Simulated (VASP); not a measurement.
Output of a VASP run:

OSZICAR:
```
       N       E                     dE             d eps       ncg     rms          rms(c)
DAV:   1     0.112391533106E+03    0.11239E+03   -0.80407E+03  2657   0.138E+03
DAV:   2     0.393281588386E+00   -0.11200E+03   -0.10870E+03  2732   0.317E+02
DAV:   3    -0.774154587733E+01   -0.81348E+01   -0.80763E+01  3467   0.902E+01
DAV:   4    -0.796032944146E+01   -0.21878E+00   -0.21861E+00  2970   0.169E+01
DAV:   5    -0.797018494156E+01   -0.98555E-02   -0.98551E-02  3919   0.315E+00    0.399E+00
DAV:   6    -0.773418409459E+01    0.23600E+00   -0.44394E-01  3927   0.116E+01    0.224E+00
DAV:   7    -0.771607050888E+01    0.18114E-01   -0.12405E-01  3700   0.320E+00    0.688E-01
DAV:   8    -0.771728899051E+01   -0.12185E-02   -0.11806E-02  3185   0.154E+00    0.167E-01
DAV:   9    -0.771796924804E+01   -0.68026E-03   -0.12492E-03  3262   0.447E-01    0.105E-01
DAV:  10    -0.771808296865E+01   -0.11372E-03   -0.15969E-04  3565   0.153E-01    0.678E-02
DAV:  11    -0.771812847484E+01   -0.45506E-04   -0.15444E-04  2827   0.128E-01    0.520E-02
DAV:  12    -0.771813040397E+01   -0.19291E-05   -0.10199E-05  2952   0.262E-02    0.152E-02
DAV:  13    -0.771813066715E+01   -0.26317E-06   -0.19144E-06  3270   0.886E-03    0.872E-03
DAV:  14    -0.771813092954E+01   -0.26239E-06   -0.14978E-07  2707   0.435E-03    0.271E-03
DAV:  15    -0.771813112759E+01   -0.19805E-06   -0.47337E-08  1626   0.230E-03    0.690E-04
DAV:  16    -0.771813116607E+01   -0.38483E-07   -0.10057E-08  1436   0.119E-03
   1 F= -.77181312E+01 E0= -.77182059E+01  d E =-.771813E+01
```

**OUTCAR**
```
------------------------ aborting loop because EDIFF is reached ----------------------------------------
  FORCE on cell =-STRESS in cart. coord.  units (eV):
  Direction    XX          YY          ZZ          XY          YZ          ZX
  --------------------------------------------------------------------------------------
  Total       -0.2327871     -0.1101582     -0.1101582     -0.0000000      0.0000000      0.0000000
  in kB       -6.2404149     -2.9530545     -2.9530545     -0.0000000      0.0000000      0.0000000
  external PRESSURE =      -4.0488413 kB  Pullay stress =       0.0000000 kB
  volume of cell :       59.77
      direct lattice vectors                 reciprocal lattice vectors
     0.000000000  3.092916740  3.092916740    -0.160059111  0.161659702  0.161659702
     3.123845907  0.000000000  3.092916740     0.160059111 -0.161659702  0.161659702
     3.123845907  3.092916740  0.000000000     0.160059111  0.161659702 -0.161659702
  FREE ENERGIE OF THE ION-ELECTRON SYSTEM (eV)
  ---------------------------------------------------
  free  energy   TOTEN  =        -7.7181311661 eV

  energy  without entropy=       -7.7183555121  energy(sigma->0) =       -7.71820595

 reached required accuracy - stopping structural energy minimisation
```
(Selected blocks of OUTCAR.)

**POSCAR**
```
InAs
1
    0.0000000000     3.0929167400     3.0929167400
    3.1238459074     0.0000000000     3.0929167400
    3.1238459074     3.0929167400     0.0000000000
In As
1 1
Direct
  0.0000000000   0.0000000000   0.0000000000
  0.2500000000   0.2500000000   0.2500000000
```

Question: Reconstruct the remaining input files.

Answer: One answer among several that fit: the input of the run itself, PBE GGA, plane waves, VASP's PBE PAW potentials (set 64).

**KPOINTS**
```
K-points
0
Gamma
 10 10 10
```

**INCAR**
```
! general
SYSTEM  = InAs
PREC    = Accurate
ENCUT   = 480
LREAL   = .FALSE.
LASPH   = .TRUE.

! electronic loop
EDIFF   = 1E-7
NELM    = 100
ALGO    = Normal
LMAXMIX = 4

! smearing
ISMEAR  = 1
SIGMA   = 0.1

! functional
GGA     = PE

! ions
IBRION  = 2
NSW     = 30
ISIF    = 2
EDIFFG  = -0.01

! output
LWAVE   = .FALSE.
LCHARG  = .FALSE.
```

POTCAR, in this order: In_d As (PBE.64 set). Program: vasp_std.

The compound is InAs in the zinc blende structure. This cell was strained or had an atom moved on purpose.
